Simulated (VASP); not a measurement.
An input for the unnamed code (written as the equivalent of a VASP run, and not itself run):

Unnamed-code input:
```yaml
crystal:
  lattice:
    - [0.0000000, 3.2078217, 3.2078217]
    - [3.2078217, 0.0000000, 3.2078217]
    - [3.2078217, 3.2078217, 0.0000000]
  atoms:
    - { symbol: Cs, position: [0.0000000, 0.0000000, 0.0000000] }
    - { symbol: H, position: [0.5000000, 0.5000000, 0.5000000] }
kpoints:
  mp_grid: { grid: [7, 7, 7] }
hamiltonian:
  xc: pbe
  pseudopotentials: { kind: paw }
scf:
  occupations: { method: gaussian, width: 0.05 }
  max_iter: 100
output: { forces: true, stress: true, eigenvalues: true }
```

Q: Translate this input to VASP (INCAR, KPOINTS, POSCAR, choice of POTCAR).

A: This is not unique; one that fits is 
KPOINTS:
```
Automatic mesh
0
G
7 7 7
```

### POSCAR
```
CsH
6.4156430
  0.0000000000   0.5000000238   0.5000000238
  0.5000000238   0.0000000000   0.5000000238
  0.5000000238   0.5000000238   0.0000000000
Cs H
1 1
Direct
  0.0000000000   0.0000000000   0.0000000000
  0.5000000000   0.5000000000   0.5000000000
```

### INCAR
```
! general
SYSTEM  = CsH
PREC    = Accurate
ENCUT   = 400
LREAL   = F   ! projection in real space or not
LASPH   = T   ! aspherical one-centre terms

! electronic loop
EDIFF   = 1E-6
NELM    = 100
ALGO    = Normal
LMAXMIX = 4

! smearing
ISMEAR  = 0
SIGMA   = 0.05   ! width (eV)

! functional
GGA     = PE

! output
LWAVE   = F
LCHARG  = T
```

POTCAR, in this order: Cs_sv H (PBE.64 set). Program: vasp_std.

Limits of the translation: each code has its own PAW files, so the cut-off isn't converted (ENCUT is set for VASP's; basis.ecutwfc is left out, and the unnamed code then takes the one that its files recommend); the unnamed code stops its SCF on the density residual and VASP on the energy change (EDIFF).

The structure comes from a computed database's CsH entry (Fm-3m); how it stands against other phases isn't given here. It was relaxed first.
